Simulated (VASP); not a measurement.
Computed with LDA (Ceperley-Alder, Perdew-Zunger), VASP's LDA PAW potentials (set 64) (plane waves; VASP).

Gaps are without spin-orbit coupling. CrAuO2 was run in ferromagnetic order. The P-4m2 cell of CdCl2 is not its usual layered structure.

Q: Order these relaxed crystals by band gap, smallest first: SiO2, P4_2/mnm (136); CrAuO2, R-3m (166); MgBr2, P-3m1 (164); CdCl2, P-4m2 (115).

A: CrAuO2, R-3m (166) (0.17 eV), CdCl2, P-4m2 (115) (2.67 eV), MgBr2, P-3m1 (164) (4.17 eV), SiO2, P4_2/mnm (136) (5.76 eV)
